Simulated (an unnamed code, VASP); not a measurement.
## GaF in VASP and in the unnamed code

```
CELL_PARAMETERS angstrom
0.00000 2.57696 2.57696
2.57696 0.00000 2.57696
2.57696 2.57696 0.00000
ATOMIC_POSITIONS crystal
Ga 0.25000 0.25000 0.25000
F 0.00000 0.00000 0.00000
```

The cell was built by a generator and needn't be a form met in nature.

Alike in both runs: task relaxation of cell and atoms; functional HF; k mesh 5 × 5 × 5; occupations fermi-dirac, width 0.05 eV; no spin polarisation.

```csv
,VASP,unnamed code
version,VASP 6.6.1,unnamed code
potentials or method,"VASP PAW PBE potentials, release 64 (Ga_d, F)",unnamed-code PAW
plane-wave cutoff (eV),600,420
valence electrons in the cell,20,20
```

VASP gave:

```
gap on the k mesh at the Fermi level, each at its own relaxed structure (eV) : 9.60
relaxed volume (Å³/atom)                                                     : 25.82
relaxed cell length with the largest relative difference (Å)                 : 4.180
energy change over the relaxation (meV/atom)                                 : -438
```

Q: What did the unnamed code give for the same quantities?

A: gap on the k mesh at the Fermi level, each at its own relaxed structure (eV): 9.73; relaxed volume (Å³/atom): 26.41; relaxed cell length with the largest relative difference (Å): 4.211; energy change over the relaxation (meV/atom): -435.

Caveats: the k mesh is coarse (spacing up to 0.42 Å⁻¹), so the values aren't converged, least of all with exact exchange; the volume moved by over 15 %; the PAW data sets were made with another functional, which shifts forces and pressure a little (VASP); an odd mesh through Γ misses points on the zone boundary, where band edges often lie (VASP); odd divisions of the mesh miss points on the zone boundary, where band edges often lie, so the gap on the mesh can be too wide (unnamed code); the plane-wave basis is chosen anew once the cell has moved, so the energies of steps on either side of that aren't comparable (unnamed code); the PAW data sets come from PBE, with cores solved anew for the run's functional, which leaves a small shift of forces and pressure (unnamed code).

Time and hardware:

|  | VASP | unnamed code |
| --- | --- | --- |
| wall time | not given | 94 s |
| run on | 1 core | 2 threads |
| processor | AMD EPYC 7R13 (Zen 3) | AMD EPYC 7R13 (Zen 3) |
| GPUs | none | 1 NVIDIA H100 GPU |
| launch command | `mpirun -np 1 vasp_std > vasp.out` | not recorded |

Each run was timed once on a host shared with other jobs, which can slow it. The unnamed code's time covers its whole relaxation, of 12 steps. The unnamed code was a development build. These times show the scale of the cost.
